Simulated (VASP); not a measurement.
# N on Ru(0001): binding against coverage

How do binding and work function change as N crowds Ru(0001)?

Main program and level: VASP 6.6.1; PBE; plane waves and PAW (Ru), in the first sound run; inputs show where later runs differ.

## Step 1: The structure

The structure is hexagonal, space group P6_3/mmc (No. 194). The conventional cell has a = 2.717 Å, b = 2.717 Å, c = 4.275 Å, α = 90.00°, β = 90.00°, γ = 120.00°. Ru has 12 Ru at 2.65 to 2.72 Å nearest.

## Step 2: The bulk reference

The surface energy counts from the bulk crystal, run with the slab's cutoff and functional on a dense mesh.

File INCAR:

```
SYSTEM = Ru
PREC = Normal
ENCUT = 440
EDIFF = 1E-06
NELM = 120
ISMEAR = 1
SIGMA = 0.15
LREAL = .FALSE.
ALGO = Fast
GGA = PE
NBANDS = 14
LASPH = .TRUE.
LORBIT = 11
LWAVE = .FALSE.
LCHARG = .FALSE.
KPAR = 8
```

File POSCAR:

```
Ru
1.0
    2.7166669255      0.0000000000      0.0000000000
   -1.3583334628      2.3527025711      0.0000000000
    0.0000000000      0.0000000000      4.2746237324
Ru
2
Direct
    0.0000000000      0.0000000000      0.0000000000
    0.3333333333      0.6666666667      0.5000000000
```

File KPOINTS:

```
Automatic mesh
0
Gamma
20 20 11
0 0 0
```

Potentials, in the order of the species: Ru (PBE family, release 64).

The run is started by

```sh
> mpirun -np 8 vasp_std
```

The program printed:

```text
[banner, memory and clock lines left out]
running    8 mpi-ranks, on    1 nodes
 distrk:  each k-point on    1 cores,    8 groups
 distr:  one band on    1 cores,    1 groups

 POSCAR found type information on POSCAR Ru
 POSCAR found :  1 types and       2 ions
|                                                                             |
|           W    W    AA    RRRRR   N    N  II  N    N   GGGG   !!!           |
|           W    W   A  A   R    R  NN   N  II  NN   N  G    G  !!!           |
|           W    W  A    A  R    R  N N  N  II  N N  N  G       !!!           |
|           W WW W  AAAAAA  RRRRR   N  N N  II  N  N N  G  GGG   !            |
|           WW  WW  A    A  R   R   N   NN  II  N   NN  G    G                |
|           W    W  A    A  R    R  N    N  II  N    N   GGGG   !!!           |
|                                                                             |
|     For optimal performance we recommend to set                             |
|       NCORE = 2 up to number-of-cores-per-socket                            |
|     NCORE specifies how many cores store one orbital (NPAR=cpu/NCORE).      |
|     This setting can greatly improve the performance of VASP for DFT.       |
|     The default, NCORE=1 might be grossly inefficient on modern             |
|     multi-core architectures or massively parallel machines. Do your        |
|     Unfortunately you need to use the default for GW and RPA                |
|     calculations (for HF NCORE is supported but not extensively tested      |
|     yet).                                                                   |
|                                                                             |

 LDA part: xc-table for (Slater+PW92), standard interpolation
 POSCAR, INCAR and KPOINTS ok, starting setup
 FFT: planning ... GRIDC
 FFT: planning ... GRID_SOFT
 FFT: planning ... GRID
 WAVECAR not read
 entering main loop
       N       E                     dE             d eps       ncg     rms          rms(c)
DAV:   1     0.616162038068E+02    0.61616E+02   -0.67418E+03  7968   0.923E+02
DAV:   2    -0.186882102335E+02   -0.80304E+02   -0.71938E+02  7680   0.205E+02
DAV:   3    -0.198604137822E+02   -0.11722E+01   -0.11665E+01  9522   0.291E+01
DAV:   4    -0.198690039190E+02   -0.85901E-02   -0.85896E-02  8580   0.238E+00
DAV:   5    -0.198691822516E+02   -0.17833E-03   -0.17833E-03  9486   0.334E-01    0.170E+01
RMM:   6    -0.186862595684E+02    0.11829E+01   -0.17252E+00  7431   0.112E+01    0.544E+00
RMM:   7    -0.185201579572E+02    0.16610E+00   -0.44253E-01  7694   0.540E+00    0.455E-01
RMM:   8    -0.185113921915E+02    0.87658E-02   -0.20757E-02  8063   0.138E+00    0.346E-01
RMM:   9    -0.185056826142E+02    0.57096E-02   -0.37746E-03  8009   0.472E-01    0.723E-02
RMM:  10    -0.185056900205E+02   -0.74063E-05   -0.46424E-04  8419   0.175E-01    0.104E-02
RMM:  11    -0.185056994523E+02   -0.94319E-05   -0.98238E-05  8721   0.670E-02    0.729E-03
RMM:  12    -0.185056951975E+02    0.42549E-05   -0.18067E-05  8332   0.342E-02    0.126E-03
RMM:  13    -0.185056964424E+02   -0.12450E-05   -0.45796E-06  6137   0.133E-02    0.183E-03
RMM:  14    -0.185056964392E+02    0.32397E-08   -0.41178E-07  4588   0.466E-03
   1 F= -.18505696E+02 E0= -.18505817E+02  d E =0.361397E-03
```

Run time: 13 s. Hardware: 8 MPI ranks of AMD EPYC 7R43, shared host; peak memory 1.1 GiB; 97 s of CPU time.

The logs omit lines about the potential files and the build; timing stands in the text.

From OUTCAR (step 2):

```text
ion  position               nearest neighbor table
   1  0.000  0.000  0.000-   2 2.65   2 2.65   2 2.65   2 2.65   2 2.65   2 2.65
   2  0.333  0.667  0.500-   1 2.65   1 2.65   1 2.65   1 2.65   1 2.65   1 2.65

  LATTYP: Found a hexagonal cell.
 ALAT       =     2.7166669255
 C/A-ratio  =     1.5734809786

 Subroutine GETGRP returns: Found 24 space group operations
 (whereof 12 operations were pure point group operations)

The static configuration has the point symmetry D_3h.
 The point group associated with its full space group is D_6h.

 Found    264 irreducible k-points:

   k-points           NKPTS =    264   k-points in BZ     NKDIM =    264   number of bands    NBANDS=     14

   dimension x,y,z NGX =    14 NGY =   14 NGZ =   24
   dimension x,y,z NGXF=    28 NGYF=   28 NGZF=   48

   ENCUT  =  440.0 eV  32.34 Ry    5.69 a.u.   4.65  4.65  7.31*2*pi/ulx,y,z

   NELECT =      16.0000    total number of electrons

 k-points in reciprocal lattice and weights: Automatic mesh
   0.00000000  0.00000000  0.00000000       0.000
   0.05000000  0.00000000  0.00000000       0.001
   0.10000000  0.00000000  0.00000000       0.001
   0.15000000  0.00000000  0.00000000       0.001
   0.20000000  0.00000000  0.00000000       0.001
   0.25000000  0.00000000  0.00000000       0.001
   0.30000000  0.00000000  0.00000000       0.001
   0.35000000  0.00000000  0.00000000       0.001
   0.40000000  0.00000000  0.00000000       0.001
[...]
0.30000000  0.30000000  0.45454545       0.003
   0.35000000  0.30000000  0.45454545       0.003

 average (electrostatic) potential at core
       1 -56.1623       2 -56.1622

 E-fermi :  12.4635

 k-point     1 :       0.0000    0.0000    0.0000
  band No.  band energies     occupation
    ...
      5      10.0938      2.00000
      6      10.5440      2.00000
      7      10.5440      2.00000
      8      11.0174      2.00000
      9      11.0174      2.00000
     10      13.6001     -0.00000
     11      13.6001     -0.00000
     12      13.7917     -0.00000
     13      22.7564      0.00000
     14      27.3836      0.00000

 k-point     2 :       0.0500    0.0000    0.0000
  band No.  band energies     occupation
    ...
      5      10.2682      2.00000
      6      10.5036      2.00000
      7      10.6120      2.00000
      8      10.9312      2.00000
      9      10.9600      2.00000
     10      12.6906     -0.05404
     11      13.6367     -0.00000
     12      14.8224     -0.00000
     13      22.7427      0.00000
     14      27.5435      0.00000

 k-point     3 :       0.1000    0.0000    0.0000
  band No.  band energies     occupation
    ...
      6      10.5568      2.00000
      7      10.6226      2.00000
      8      10.8037      2.00000
      9      10.8131      2.00000
     10      11.9132      2.00000
     11      13.7326     -0.00000
     12      16.0173      0.00000
     13      22.6991      0.00000
     14      27.9639      0.00000

  Total       -0.0186758     -0.0186758      0.0546621      0.0000000      0.0000000      0.0000000
  in kB       -1.0951857     -1.0951857      3.2055001      0.0000000      0.0000000      0.0000000
  external PRESSURE =       0.3383763 kB  Pullay stress =       0.0000000 kB

  energy-cutoff  :      440.00
  volume of cell :       27.32
      direct lattice vectors                 reciprocal lattice vectors
     2.716666926  0.000000000  0.000000000     0.368098124  0.212521551  0.000000000
    -1.358333463  2.352702571  0.000000000     0.000000000  0.425043102  0.000000000
     0.000000000  0.000000000  4.274623732     0.000000000  0.000000000  0.233938719

 POSITION                                       TOTAL-FORCE (eV/Angst)
 -----------------------------------------------------------------------------------
      0.00000      0.00000      0.00000         0.000000     -0.000000      0.000000
     -0.00000      1.56847      2.13731        -0.000000      0.000000      0.000000
 -----------------------------------------------------------------------------------
    total drift:                                0.000000     -0.000000     -0.000000

  FREE ENERGIE OF THE ION-ELECTRON SYSTEM (eV)
  ---------------------------------------------------
  free  energy   TOTEN  =       -18.5056964392 eV

  energy  without entropy=      -18.5060578358  energy(sigma->0) =      -18.50581690

 total charge
# of ion       s       p       d       tot
------------------------------------------
    1        0.634   0.808   6.586   8.027
    2        0.634   0.808   6.586   8.027
--------------------------------------------------
tot          1.267   1.616  13.171  16.055

[... 3 further parts left out ...]
```

This step gave:

| Quantity | Value |
| --- | --- |
| electronic cycles | 14 |
| electrons | 16 |
| free energy (TOTEN) | -18.51 eV |
| energy at zero smearing | -18.51 eV |
| Fermi energy | 12.46 eV |
| metallic | yes |

Energy at zero smearing: -18.50582 eV.

The run ends at a pressure of 0.03 GPa.

## Step 3: Relaxing the atoms

This step: PBE; plane waves and PAW (N) (VASP 6.6.1).

System of this step: N2. The cell holds 2 atoms: 2 N. Cell: a = 11.000 Å, b = 11.500 Å, c = 14.000 Å, α = 90.0°, β = 90.0°, γ = 90.0°. Vacuum lies along a, b and c.

The reference for N is the N2 molecule, relaxed in a box at the cutoff of the large cell.

File INCAR:

```
SYSTEM = N
PREC = Normal
ENCUT = 440
EDIFF = 1E-05
NELM = 120
ISMEAR = 0
SIGMA = 0.01
LREAL = .FALSE.
ALGO = Fast
GGA = PE
NBANDS = 11
LORBIT = 11
LWAVE = .FALSE.
LCHARG = .FALSE.
NCORE = 8
IBRION = 2
NSW = 20
ISIF = 2
EDIFFG = -0.03
POTIM = 0.4
MAXMIX = 40
ISYM = 0
```

File POSCAR:

```
N
1.0
   11.0000000000      0.0000000000      0.0000000000
    0.0000000000     11.5000000000      0.0000000000
    0.0000000000      0.0000000000     14.0000000000
N
2
Direct
    0.5000000000      0.5000000000      0.4607142900
    0.5000000000      0.5000000000      0.5392857100
```

File KPOINTS:

```
Automatic mesh
0
Gamma
1 1 1
0 0 0
```

The projector-augmented-wave data sets are N (PBE family, release 64).

The run is started by

```sh
> mpirun -np 8 vasp_gam
```

The program printed:

```text
[banner, memory and clock lines left out]
running    8 mpi-ranks, on    1 nodes
 distrk:  each k-point on    8 cores,    1 groups
 distr:  one band on    8 cores,    1 groups

 POSCAR found type information on POSCAR N
 POSCAR found :  1 types and       2 ions
 [... a notice as in an earlier step ...]

 LDA part: xc-table for (Slater+PW92), standard interpolation
 POSCAR, INCAR and KPOINTS ok, starting setup
 FFT: planning ... GRIDC
 FFT: planning ... GRID_SOFT
 FFT: planning ... GRID
 WAVECAR not read
 entering main loop
       N       E                     dE             d eps       ncg     rms          rms(c)
DAV:   1     0.100426613299E+03    0.10043E+03   -0.17556E+03    30   0.369E+02
DAV:   2     0.164687890454E+02   -0.83958E+02   -0.83618E+02    41   0.761E+01
DAV:   3    -0.156765098368E+02   -0.32145E+02   -0.32061E+02    25   0.834E+01
DAV:   4    -0.174950388814E+02   -0.18185E+01   -0.18140E+01    28   0.264E+01
DAV:   5    -0.175110607535E+02   -0.16022E-01   -0.16022E-01    25   0.229E+00    0.803E+00
RMM:   6    -0.167744211110E+02    0.73664E+00   -0.86204E-01    22   0.603E+00    0.455E+00
RMM:   7    -0.166134072617E+02    0.16101E+00   -0.12342E+00    22   0.686E+00    0.116E+00
RMM:   8    -0.166115843292E+02    0.18229E-02   -0.23356E-01    22   0.357E+00    0.557E-01
RMM:   9    -0.166017277624E+02    0.98566E-02   -0.29213E-02    22   0.134E+00    0.691E-02
RMM:  10    -0.166036169582E+02   -0.18892E-02   -0.99292E-03    22   0.605E-01    0.109E-01
RMM:  11    -0.166045909785E+02   -0.97402E-03   -0.14352E-03    22   0.296E-01    0.215E-02
RMM:  12    -0.166048711698E+02   -0.28019E-03   -0.16850E-04    22   0.815E-02    0.149E-02
RMM:  13    -0.166059682565E+02   -0.10971E-02   -0.21345E-04    21   0.693E-02    0.712E-03
RMM:  14    -0.166062048878E+02   -0.23663E-03   -0.11687E-04    21   0.385E-02    0.520E-03
RMM:  15    -0.166065317219E+02   -0.32683E-03   -0.62805E-05    21   0.348E-02    0.946E-03
RMM:  16    -0.166065606095E+02   -0.28888E-04   -0.18591E-05    18   0.235E-02    0.244E-03
RMM:  17    -0.166066148403E+02   -0.54231E-04   -0.92726E-06    17   0.164E-02    0.385E-03
RMM:  18    -0.166066230053E+02   -0.81650E-05   -0.90035E-07    16   0.639E-03
   1 F= -.16606623E+02 E0= -.16606623E+02  d E =-.166066E+02
 curvature:   0.00 expect dE= 0.000E+00 dE for cont linesearch  0.000E+00
 trial: gam= 0.00000 g(F)=  0.466E+00 g(S)=  0.000E+00 ort = 0.000E+00 (trialstep = 0.100E+01)
 search vector abs. value=  0.466E+00
 bond charge predicted
       N       E                     dE             d eps       ncg     rms          rms(c)
DAV:   1    -0.153196498875E+02    0.12870E+01   -0.93559E+01    22   0.776E+01    0.387E+00
RMM:   2    -0.151701102142E+02    0.14954E+00   -0.79513E-01    22   0.745E+00    0.201E+00
RMM:   3    -0.151559962386E+02    0.14114E-01   -0.79898E-02    22   0.282E+00    0.142E+00
RMM:   4    -0.151139790083E+02    0.42017E-01   -0.26306E-01    22   0.314E+00    0.281E-01
RMM:   5    -0.151189772316E+02   -0.49982E-02   -0.26903E-02    22   0.124E+00    0.125E-01
RMM:   6    -0.151218486272E+02   -0.28714E-02   -0.19026E-02    22   0.773E-01    0.157E-01
RMM:   7    -0.151234367115E+02   -0.15881E-02   -0.22794E-03    22   0.337E-01    0.713E-02
RMM:   8    -0.151240312612E+02   -0.59455E-03   -0.58927E-04    23   0.112E-01    0.764E-02
RMM:   9    -0.151242832231E+02   -0.25196E-03   -0.22578E-04    22   0.889E-02    0.277E-02
RMM:  10    -0.151243788439E+02   -0.95621E-04   -0.70445E-05    21   0.493E-02    0.116E-02
RMM:  11    -0.151244609622E+02   -0.82118E-04   -0.47075E-05    21   0.376E-02    0.508E-03
RMM:  12    -0.151244831500E+02   -0.22188E-04   -0.15406E-05    18   0.230E-02    0.737E-03
RMM:  13    -0.151244904753E+02   -0.73253E-05   -0.31803E-06    17   0.124E-02
   2 F= -.15124490E+02 E0= -.15124490E+02  d E =0.148213E+01
[...]
3 F= -.16624904E+02 E0= -.16624904E+02  d E =-.182811E-01
 curvature:  -0.08 expect dE=-0.220E-03 dE for cont linesearch -0.220E-03
 ZBRENT: interpolating
 opt :   0.0808  next Energy=   -16.625022 (dE=-0.184E-01)
 bond charge predicted
       N       E                     dE             d eps       ncg     rms          rms(c)
DAV:   1    -0.166250540671E+02   -0.15224E-03   -0.40076E-03    33   0.519E-01    0.217E-02
RMM:   2    -0.166250472800E+02    0.67871E-05   -0.27144E-05    19   0.400E-02
   4 F= -.16625047E+02 E0= -.16625047E+02  d E =-.184243E-01
 curvature:  -0.04 expect dE=-0.193E-05 dE for cont linesearch -0.193E-05
 trial: gam= 0.00000 g(F)=  0.478E-04 g(S)=  0.000E+00 ort =-0.472E-02 (trialstep = 0.816E+00)
 search vector abs. value=  0.478E-04
 reached required accuracy - stopping structural energy minimisation
```

It took 14 s on 8 MPI ranks; peak memory 1.2 GiB; 1.8 min of CPU time.

From OUTCAR (step 3):

```text
 Found      1 irreducible k-points:

   k-points           NKPTS =      1   k-points in BZ     NKDIM =      1   number of bands    NBANDS=     11

   dimension x,y,z NGX =    56 NGY =   60 NGZ =   72
   dimension x,y,z NGXF=   112 NGYF=  120 NGZF=  144

   ENCUT  =  440.0 eV  32.34 Ry    5.69 a.u.  18.81 19.67 23.94*2*pi/ulx,y,z

   NELECT =      10.0000    total number of electrons

 E-fermi :  -9.9997

 k-point     1 :       0.0000    0.0000    0.0000
  band No.  band energies     occupation
      1     -28.1070      2.00000
      2     -13.4986      2.00000
      3     -11.4740      2.00000
      4     -11.4736      2.00000
      5     -10.1070      2.00000
      6      -2.1062      0.00000
      7      -2.1058      0.00000
      8      -0.1987      0.00000
      9       0.5594      0.00000
     10       0.6122      0.00000
    ...

  Total       -0.3601576     -0.3748491     -0.4576747     -0.0000044     -0.0000469     -0.0000318
  in kB       -0.3258252     -0.3391162     -0.4140464     -0.0000040     -0.0000424     -0.0000288
  external PRESSURE =      -0.3596626 kB  Pullay stress =       0.0000000 kB

  energy-cutoff  :      440.00
  volume of cell :     1771.00
      direct lattice vectors                 reciprocal lattice vectors
    11.000000000  0.000000000  0.000000000     0.090909091  0.000000000  0.000000000
     0.000000000 11.500000000  0.000000000     0.000000000  0.086956522  0.000000000
     0.000000000  0.000000000 14.000000000     0.000000000  0.000000000  0.071428571

 POSITION                                       TOTAL-FORCE (eV/Angst)
 -----------------------------------------------------------------------------------
      5.50000      5.75000      6.44233        -0.000010     -0.000013      0.024878
      5.50000      5.75000      7.55767         0.000010      0.000013     -0.024878
 -----------------------------------------------------------------------------------
    total drift:                               -0.000004     -0.000005     -0.000016

  FREE ENERGIE OF THE ION-ELECTRON SYSTEM (eV)
  ---------------------------------------------------
  free  energy   TOTEN  =       -16.6250472800 eV

  energy  without entropy=      -16.6250472800  energy(sigma->0) =      -16.62504728

 reached required accuracy - stopping structural energy minimisation

 total charge
# of ion       s       p       d       tot
------------------------------------------
    1        1.379   2.446   0.000   3.825
    2        1.379   2.446   0.000   3.825
--------------------------------------------------
tot          2.758   4.891   0.000   7.649

[... 3 further parts left out ...]
```

CONTCAR:

```
N
   1.00000000000000
    11.0000000000000000    0.0000000000000000    0.0000000000000000
     0.0000000000000000   11.5000000000000000    0.0000000000000000
     0.0000000000000000    0.0000000000000000   14.0000000000000000
  N
     2
Direct
     0.4999999980873498    0.4999999976723870    0.4601667424404756
     0.5000000019126501    0.5000000023276130    0.5398332575595244
```

The steps of the relaxation:

```
step  energy less that of the first step (eV)  largest force (eV/Å)
   1                                   0.0000                2.4581
   2                                   1.4821               13.6772
   3                                  -0.0183                0.1942
   4                                  -0.0184                0.0249
```

Final coordinates:

```cif
data_structure
_symmetry_space_group_name_H-M 'P 1'
_symmetry_Int_Tables_number 1
_cell_length_a 11.0000
_cell_length_b 11.5000
_cell_length_c 14.0000
_cell_angle_alpha 90.000
_cell_angle_beta 90.000
_cell_angle_gamma 90.000
_cell_volume 1771.00
loop_
_atom_site_label
_atom_site_type_symbol
_atom_site_fract_x
_atom_site_fract_y
_atom_site_fract_z
_atom_site_occupancy
N1 N 0.50000 0.50000 0.46017 1
N2 N 0.50000 0.50000 0.53983 1
```

This step gave:

```yaml
electronic_cycles: 42
electrons: 10
free_energy_toten: -16.63 eV
gap_between_the_highest_filled_and_lowest_empty_level: 8.001 eV
```

The run ended after 4 ionic steps, 0.018 eV below its first step, once the forces on the free atoms met EDIFFG = -0.03.

Energy at zero smearing: -16.62505 eV.

[end of part 1 of 11]

[Lines on the potential files, build, host, timing and source positions are cut from VASP's logs without a mark.]

[Logs are printed without paths, hosts, clocks, repeated set-up lines and the standing remarks that a program may print on its own settings, such as how far it seeks lower states.]

[Hosts, paths, dates, database ids (printed as entryN), source tags and the programs' standing remarks are cut or masked in the printed files.]

[Runs that stopped without an error message from VASP are left out.]

[In band tables of VASP the shares of atoms and orbitals are scaled to a sum of 1 inside the atoms' spheres.]
